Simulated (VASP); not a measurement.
# Hf2Pd2Se2Br2O3 (P1) in VASP: a series of runs, part 2 of 3

VASP 6.6.1. The steps go on from the part before.

## Step 3: Band structure, PBE, spin-orbit coupling, no magnetisation

Input file POSCAR:

```
Hf2Pd2Se2Br2O3
1.0
    5.7606900000      0.0049600000     -0.0028600000
   -0.5275000000      5.8466400000      0.0341300000
   -1.4843500000     -0.9264200000      6.6458600000
Hf Pd Se Br O
2 2 2 2 3
Direct
    0.7454000000      0.3960200000      0.3498900000
    0.2876300000      0.4532200000      0.5940100000
    0.9085400000      0.1329400000      0.8484900000
    0.2524900000      0.9032300000      0.3587400000
    0.6346900000      0.4035500000      0.9371600000
    0.6259700000      0.7817400000      0.5302300000
    0.8527300000      0.9908900000      0.1535500000
    0.2252600000      0.8208400000      0.8622300000
    0.9604000000      0.2892500000      0.5902600000
    0.4323300000      0.2452400000      0.4086400000
    0.0745700000      0.5830800000      0.3668200000
```

Input file INCAR.step1:

```
SYSTEM = Hf2Pd2Se2Br2O3
ALGO     = Fast           ! electronic algorithm
EDIFF    = 1E-7           ! SCF threshold, eV
ENCUT    = 520            ! plane-wave cutoff, eV
GGA      = PE             ! functional
GGA_COMPAT= .False.      
ISIF     = 2              ! what is computed and relaxed
ISMEAR   = -1             ! smearing method
KPAR     = 4            
LASPH    = .True.         ! aspherical terms in the spheres
LCHARG   = .True.         ! write CHGCAR
LMAXMIX  = 4              ! l up to which the mixer works
LORBIT   = 11             ! projections on sites
LREAL    = .False.        ! projectors in reciprocal space
LSORBIT  = .True.         ! spin-orbit coupling
LWAVE    = .False.        ! write WAVECAR
MAGMOM   = 0 0 0 0 0 0 0 0 0 0 0 0 0 0 0 0 0 0 0 0 0 0 0 0 0 0 0 0 0 0 0 0 0 ! initial moments
NELM     = 60             ! most SCF steps
PREC     = Accurate       ! precision mode
SIGMA    = 0.05           ! smearing width, eV
```

Input file KPOINTS.step1:

```
k-points
0
Gamma
  5 5 4
  0 0 0
```

Input file INCAR.step2:

```
SYSTEM = Hf2Pd2Se2Br2O3
ALGO     = Fast           ! electronic algorithm
EDIFF    = 1E-7           ! SCF threshold, eV
ENCUT    = 520            ! plane-wave cutoff, eV
GGA      = PE             ! functional
GGA_COMPAT= .False.      
ICHARG   = 11             ! starting density
ISIF     = 2              ! what is computed and relaxed
ISMEAR   = 0              ! smearing method
KPAR     = 4            
LASPH    = .True.         ! aspherical terms in the spheres
LCHARG   = .False.        ! write CHGCAR
LMAXMIX  = 4              ! l up to which the mixer works
LORBIT   = 11             ! projections on sites
LREAL    = .False.        ! projectors in reciprocal space
LSORBIT  = .True.         ! spin-orbit coupling
LWAVE    = .False.        ! write WAVECAR
MAGMOM   = 0 0 0 0 0 0 0 0 0 0 0 0 0 0 0 0 0 0 0 0 0 0 0 0 0 0 0 0 0 0 0 0 0 ! initial moments
NELM     = 60             ! most SCF steps
PREC     = Accurate       ! precision mode
SIGMA    = 0.05           ! smearing width, eV
```

Input file KPOINTS.step2:

```
path XGY,LGZ,NGM,RG
15
line-mode
reciprocal
 0.5000000000  0.0000000000  0.0000000000  X
 0.0000000000  0.0000000000  0.0000000000  G

 0.0000000000  0.0000000000  0.0000000000  G
 0.0000000000 -0.5000000000  0.0000000000  Y

 0.5000000000 -0.5000000000  0.0000000000  L
 0.0000000000  0.0000000000  0.0000000000  G

 0.0000000000  0.0000000000  0.0000000000  G
 0.0000000000  0.5000000000 -0.5000000000  Z

 0.5000000000  0.5000000000 -0.5000000000  N
 0.0000000000  0.0000000000  0.0000000000  G

 0.0000000000  0.0000000000  0.0000000000  G
 0.0000000000  0.0000000000 -0.5000000000  M

 0.5000000000  0.0000000000 -0.5000000000  R
 0.0000000000  0.0000000000  0.0000000000  G
```

Potentials or basis: VASP PAW PBE potentials, release 64 (Hf_pv, Pd, Se, Br, O).

Command:

```console
> cat potpaw_PBE.64/Hf_pv/POTCAR potpaw_PBE.64/Pd/POTCAR potpaw_PBE.64/Se/POTCAR potpaw_PBE.64/Br/POTCAR potpaw_PBE.64/O/POTCAR > POTCAR
> cp INCAR.step1 INCAR
> cp KPOINTS.step1 KPOINTS
> mpirun -np 4 vasp_ncl > vasp.out
> cp INCAR.step2 INCAR
> cp KPOINTS.step2 KPOINTS
> mpirun -np 4 vasp_ncl > vasp.out
```

OUTCAR:

```text
SYSTEM = Hf2Pd2Se2Br2O3
   EDIFF = 1E-7
   ENCUT = 520
   GGA = PE
   ICHARG = 11
   ISIF = 2
   ISMEAR = 0
   LASPH = .True.
   LORBIT = 11
   LREAL = .False.
   LSORBIT = .True.
   NELM = 60
   PREC = Accurate

 ion  position               nearest neighbor table
   1  0.745  0.396  0.350-   9 2.03  10 2.08  11 2.08   6 2.68   5 2.78   7 2.79   2 3.18   2 3.44

   2  0.288  0.453  0.594-  10 2.03  11 2.03   9 2.03   6 2.76   8 2.78   5 2.80   1 3.18   4 3.24
                             4 3.42   1 3.44   3 3.61
   3  0.909  0.133  0.848-   9 2.15   7 2.41   5 2.46   8 2.69   6 2.93   2 3.61
   4  0.252  0.903  0.359-  11 2.07  10 2.13   6 2.43   7 2.55   2 3.24   2 3.42
   5  0.635  0.404  0.937-   3 2.46   1 2.78   2 2.80
   6  0.626  0.782  0.530-   4 2.43   1 2.68   2 2.76   3 2.93
   7  0.853  0.991  0.154-   3 2.41   4 2.55   1 2.79
   8  0.225  0.821  0.862-   3 2.69   2 2.78
[... 2891 lines left out ...]
    4        0.000  -0.000   0.002   0.002
    5       -0.000   0.001   0.000   0.001
    6        0.000  -0.001  -0.000  -0.001
    7       -0.000   0.000  -0.000   0.000
    8       -0.000   0.000   0.000   0.000
    9       -0.000  -0.000   0.000  -0.000
   10       -0.000   0.001   0.000   0.001
   11       -0.000   0.000   0.000   0.000
--------------------------------------------------
tot         -0.000   0.001  -0.001   0.000

 magnetization (y)

# of ion       s       p       d       tot
------------------------------------------
    1       -0.000  -0.000  -0.001  -0.001
    2       -0.000  -0.000   0.001   0.000
    3        0.000   0.000   0.001   0.001
    4       -0.000   0.000  -0.002  -0.002
    5       -0.000  -0.000   0.000  -0.000
    6       -0.000   0.001   0.000   0.001
    7        0.000  -0.000   0.000  -0.000
    8        0.000  -0.001   0.000  -0.001
    9        0.000   0.000   0.000   0.000
   10       -0.000   0.000   0.000   0.000
   11       -0.000   0.001   0.000   0.000
--------------------------------------------------
tot         -0.000   0.000  -0.001  -0.001

 magnetization (z)

# of ion       s       p       d       tot
------------------------------------------
    1        0.000   0.000  -0.001  -0.001
    2        0.000  -0.001   0.001   0.000
    3       -0.000  -0.000   0.002   0.002
    4       -0.000  -0.000   0.001   0.001
    5        0.000  -0.000  -0.000  -0.000
    6       -0.000  -0.001  -0.000  -0.001
    7       -0.000  -0.000  -0.000  -0.000
    8        0.000  -0.001   0.000  -0.001
    9       -0.000   0.000   0.000   0.000
   10        0.000   0.000   0.000   0.000
   11        0.000   0.000   0.000   0.000
--------------------------------------------------
tot         -0.000  -0.002   0.003   0.001
```

It took 2.4 h on 4 MPI ranks of Intel Xeon Platinum 8375C at 2.90GHz (Ice Lake), shared host; peak memory 3.1 GiB.

Caveat: the log is that of the step along the path at fixed density, whose energy, stress, charges and moments have no meaning.

## Step 4: Dielectric tensor, PBE

Input file INCAR:

```
SYSTEM = Hf2Pd2Se2Br2O3
PREC = Accurate ; ENCUT = 520
EDIFF = 1E-8 ; ISMEAR = 0
SIGMA = 0.02 ; LREAL = .False.
LASPH = .True. ; NELM = 60
ALGO = Fast ; ISIF = 2
LWAVE = .False. ; LCHARG = .False.
GGA = PE ; LEPSILON = .True.
KPAR = 4
```

Input file KPOINTS:

```
Automatic mesh
0
Gamma
  5 5 4
  0 0 0
```

POSCAR is that of step 3.

Potentials or basis: VASP PAW PBE potentials, release 64 (Hf_pv, Pd, Se, Br, O).

Command:

```console
> cat potpaw_PBE.64/Hf_pv/POTCAR potpaw_PBE.64/Pd/POTCAR potpaw_PBE.64/Se/POTCAR potpaw_PBE.64/Br/POTCAR potpaw_PBE.64/O/POTCAR > POTCAR
> mpirun -np 4 vasp_std > vasp.out
```

OUTCAR:

```text
SYSTEM = Hf2Pd2Se2Br2O3
   PREC = Accurate
   ENCUT = 520
   EDIFF = 1E-8
   ISMEAR = 0
   LREAL = .False.
   LASPH = .True.
   NELM = 60
   ISIF = 2
   GGA = PE
   LEPSILON = .True.

 ion  position               nearest neighbor table
   1  0.745  0.396  0.350-   9 2.03  10 2.08  11 2.08   6 2.68   5 2.78   7 2.79   2 3.18   2 3.44

   2  0.288  0.453  0.594-  10 2.03  11 2.03   9 2.03   6 2.76   8 2.78   5 2.80   1 3.18   4 3.24
                             4 3.42   1 3.44   3 3.61
   3  0.909  0.133  0.848-   9 2.15   7 2.41   5 2.46   8 2.69   6 2.93   2 3.61
   4  0.252  0.903  0.359-  11 2.07  10 2.13   6 2.43   7 2.55   2 3.24   2 3.42
   5  0.635  0.404  0.937-   3 2.46   1 2.78   2 2.80
   6  0.626  0.782  0.530-   4 2.43   1 2.68   2 2.76   3 2.93
   7  0.853  0.991  0.154-   3 2.41   4 2.55   1 2.79
   8  0.225  0.821  0.862-   3 2.69   2 2.78
   9  0.960  0.289  0.590-   2 2.03   1 2.03   3 2.15
  10  0.432  0.245  0.409-   2 2.03   1 2.08   4 2.13
  11  0.075  0.583  0.367-   2 2.03   4 2.07   1 2.08

  LATTYP: Found a triclinic cell.
 ALAT       =    10.6094872182
[... 1578 lines left out ...]

 PIEZOELECTRIC TENSOR (including local field effects)  for field in x, y, z        (C/m^2)
          XX          YY          ZZ          XY          YZ          ZX
  --------------------------------------------------------------------------------
  x     0.01337     0.15123    -0.10552     0.11447    -0.01382    -0.01212
  y     0.29787    -0.16199     0.06908    -0.03883    -0.04358    -0.03410
  z    -0.07632     0.25280     0.33367    -0.03315    -0.04385    -0.21328

 BORN EFFECTIVE CHARGES (including local field effects) (in |e|, cummulative output)
 ---------------------------------------------------------------------------------
 ion    1
    1     6.18941    -0.52952    -0.93976
    2     0.65149     5.07420     0.56817
    3     0.97847    -0.57364     5.21765
 ion    2
    1     6.99479    -0.92778     0.43897
    2    -0.52185     5.76473    -0.38555
    3    -0.13452    -0.49649     5.20420
 ion    3
    1     0.66927    -0.48819    -0.39162
    2    -0.62775     1.18656    -0.69609
    3    -0.21951    -0.48111     0.62238
 ion    4
    1     1.14999     0.45119     0.18293
    2     0.59189     1.44939     0.02305
    3     0.54502    -0.07541     0.66341
 ion    5
[... 12 lines left out ...]
    1    -1.82322     1.58107     0.48613
    2     1.26151    -2.17486    -0.54999
    3     0.37075    -0.65626    -1.18433
 ion    9
    1    -3.24808    -0.95181     0.06407
    2    -0.91733    -2.43894     1.39261
    3    -0.61023     1.12452    -3.35688
 ion   10
    1    -3.01830    -0.03912     1.20251
    2    -0.73521    -3.13612    -0.65520
    3     0.94111    -0.34043    -1.65584
 ion   11
    1    -3.50232    -0.83703    -0.99752
    2    -1.23278    -2.77410     0.21553
    3    -0.96409     0.32896    -2.00421
```

Run time: 84 min. Hardware: 4 MPI ranks of Intel Xeon Platinum 8375C at 2.90GHz (Ice Lake), shared host; peak memory 1.8 GiB.

Results:

```
Band gap on the k mesh                  : 0.20 eV, indirect (least direct gap 0.46 eV)
Electronic dielectric tensor (diagonal) : 12.32, 14.58, 10.80
Born charges (mean of the diagonal)     : Hf +5.49, +5.99; Pd +0.83, +1.09; Se -1.68, -1.46; Br -0.14, -1.73; O -3.01, -2.60, -2.76 e
```

Electronic dielectric tensor:
```
12.32 -2.48  0.77
-2.48 14.58 -1.32
 0.77 -1.34 10.80
```

Born effective charge tensors (e):
atom 1, Hf
```
 6.19 -0.53 -0.94
 0.65  5.07  0.57
 0.98 -0.57  5.22
```
atom 2, Hf
```
 6.99 -0.93  0.44
-0.52  5.76 -0.39
-0.13 -0.50  5.20
```
atom 3, Pd
```
 0.67 -0.49 -0.39
-0.63  1.19 -0.70
-0.22 -0.48  0.62
```
atom 4, Pd
```
 1.15  0.45  0.18
 0.59  1.45  0.02
 0.55 -0.08  0.66
```
atom 5, Se
```
-1.42  0.48 -1.07
 0.86 -0.77  0.56
-0.72  0.53 -2.86
```
atom 6, Se
```
-1.80  0.62  1.16
 0.26 -2.15 -0.10
 0.49  1.14 -0.44
```
atom 7, Br
```
-0.19  0.64 -0.13
 0.41 -0.03 -0.37
-0.68 -0.50 -0.21
```
atom 8, Br
```
-1.82  1.58  0.49
 1.26 -2.17 -0.55
 0.37 -0.66 -1.18
```
atom 9, O
```
-3.25 -0.95  0.06
-0.92 -2.44  1.39
-0.61  1.12 -3.36
```
atom 10, O
```
-3.02 -0.04  1.20
-0.74 -3.14 -0.66
 0.94 -0.34 -1.66
```
atom 11, O
```
-3.50 -0.84 -1.00
-1.23 -2.77  0.22
-0.96  0.33 -2.00
```

Caveat: the gap is small at this level, which inflates the dielectric constant; spin-orbit coupling is left out, which moves the levels of the heavy elements; an odd mesh through Γ misses points on the zone boundary, where band edges often lie.

## Step 5: Band structure, r2SCAN

This run uses another cell than the first one, of 19.77 Å³/atom, 0.971 times its volume.

Input file INCAR:

```
PREC = Accurate
ENCUT = 520
EDIFF = 1E-7
ISMEAR = -1
SIGMA = 0.05
LREAL = False
LASPH = True
NELM = 80
ALGO = Normal
ISIF = 2
LWAVE = False
LCHARG = False
LMAXMIX = 4
METAGGA = R2SCAN
LMIXTAU = True
KPAR = 4
```

Input file KPOINTS:

```
regular mesh
0
Gamma
  5 5 4
```

Input file POSCAR:

```
Hf2Pd2Se2Br2O3                          
1.0
    5.6841407937     -0.0155982497     -0.0047353381
   -0.5413606050      5.8184602126      0.0201484444
   -1.4634732452     -0.9320148553      6.5755661074
  Hf              Pd              Se              Br              O             
     2     2     2     2     3
Direct
     0.7455503133768752    0.3940284848292382    0.3488129378998625
     0.2889908322284267    0.4540634016019601    0.5951142659752914
     0.9098394484756429    0.1363303182649049    0.8500731830837130
     0.2519431998515920    0.9023830190926521    0.3587612413783761
     0.6335341773659393    0.4044776774551620    0.9368622892436170
     0.6273384870680451    0.7807119717390244    0.5269254870416327
     0.8503903597891580    0.9907795399738609    0.1538264966345967
     0.2243081324618817    0.8210454572856449    0.8626797194332325
     0.9605007349505207    0.2904500925159781    0.5907558218683533
     0.4318184226646885    0.2447874065541970    0.4097602655883683
     0.0757958917672330    0.5809426306873846    0.3664482918529489
```

Input file KPOINTS_OPT:

```
path XGY,LGZ,NGM,RG
10
line-mode
reciprocal
 0.5000000000  0.0000000000  0.0000000000  X
 0.0000000000  0.0000000000  0.0000000000  G

 0.0000000000  0.0000000000  0.0000000000  G
 0.0000000000 -0.5000000000  0.0000000000  Y

 0.5000000000 -0.5000000000  0.0000000000  L
 0.0000000000  0.0000000000  0.0000000000  G

 0.0000000000  0.0000000000  0.0000000000  G
 0.0000000000  0.5000000000 -0.5000000000  Z

 0.5000000000  0.5000000000 -0.5000000000  N
 0.0000000000  0.0000000000  0.0000000000  G

 0.0000000000  0.0000000000  0.0000000000  G
 0.0000000000  0.0000000000 -0.5000000000  M

 0.5000000000  0.0000000000 -0.5000000000  R
 0.0000000000  0.0000000000  0.0000000000  G
```

Command:

```console
> cat potpaw_PBE.64/Hf_pv/POTCAR potpaw_PBE.64/Pd/POTCAR potpaw_PBE.64/Se/POTCAR potpaw_PBE.64/Br/POTCAR potpaw_PBE.64/O/POTCAR > POTCAR
> mpirun -np 4 vasp_std > vasp.out
```

Run time: 10 min. Hardware: 4 MPI ranks of Intel Xeon 6975P-C (Granite Rapids), shared host; peak memory 0.94 GiB.

The run converged. Its results:

- Free energy: -227.1211 eV
- Pressure: 0.1 GPa
- Largest force: 0.008 eV/Å
- Band gap on the k mesh: 0.40 eV, indirect (least direct gap 0.69 eV)
- Band gap along the path: 0.40 eV, indirect (least direct gap 0.54 eV)

Forces on the atoms (eV/Å):
```
Hf   0.002  0.003  0.000
Hf  -0.005  0.006  0.003
Pd  -0.004  0.003 -0.001
Pd   0.002 -0.002  0.000
Se   0.000 -0.002 -0.001
Se   0.003  0.000  0.000
Br  -0.001 -0.001  0.002
Br   0.003  0.006 -0.004
O   -0.001 -0.005  0.001
O    0.001 -0.008  0.000
O    0.000  0.001  0.001
```

Levels at the corners of the path, in eV from the valence-band top:
| point | band 38 | band 39 | band 40 | band 41 | band 42 | band 43 | band 44 | band 45 | band 46 | band 47 |
| --- | --- | --- | --- | --- | --- | --- | --- | --- | --- | --- |
| X | -1.29 | -1.15 | -1.01 | -0.57 | 0.00 | 1.14 | 1.46 | 3.00 | 3.26 | 3.47 |
| Γ | -1.15 | -0.92 | -0.77 | -0.31 | -0.25 | 0.68 | 0.79 | 3.04 | 3.60 | 3.73 |
| Γ | -1.15 | -0.92 | -0.77 | -0.31 | -0.25 | 0.68 | 0.79 | 3.04 | 3.60 | 3.73 |
| Y | -1.25 | -1.10 | -0.86 | -0.44 | -0.28 | 1.02 | 1.48 | 2.91 | 3.45 | 3.62 |
| L | -1.22 | -1.13 | -0.81 | -0.56 | -0.15 | 0.40 | 1.20 | 2.86 | 3.06 | 3.52 |
| Γ | -1.15 | -0.92 | -0.77 | -0.31 | -0.25 | 0.68 | 0.79 | 3.04 | 3.60 | 3.73 |
| Γ | -1.15 | -0.92 | -0.77 | -0.31 | -0.25 | 0.68 | 0.79 | 3.04 | 3.60 | 3.73 |
| Z | -1.21 | -1.03 | -0.55 | -0.35 | -0.22 | 1.12 | 1.36 | 2.68 | 3.25 | 3.67 |
| N | -1.21 | -1.01 | -0.66 | -0.43 | -0.24 | 0.71 | 1.08 | 2.88 | 3.31 | 3.36 |
| Γ | -1.15 | -0.92 | -0.77 | -0.31 | -0.25 | 0.68 | 0.79 | 3.04 | 3.60 | 3.73 |
| Γ | -1.15 | -0.92 | -0.77 | -0.31 | -0.25 | 0.68 | 0.79 | 3.04 | 3.60 | 3.73 |
| M | -1.15 | -1.00 | -0.52 | -0.47 | -0.28 | 0.41 | 1.12 | 3.20 | 3.28 | 3.69 |
| R | -1.14 | -1.01 | -0.60 | -0.44 | -0.18 | 0.94 | 1.49 | 2.85 | 3.19 | 3.66 |
| Γ | -1.15 | -0.92 | -0.77 | -0.31 | -0.25 | 0.68 | 0.79 | 3.04 | 3.60 | 3.73 |

Caveat: the PAW data sets were made with another functional, which shifts forces and pressure a little; spin-orbit coupling is left out, which moves the levels of the heavy elements. r2SCAN opens gaps a little over a GGA but as a rule still falls short of measured ones.

[end of part 2 of 3]
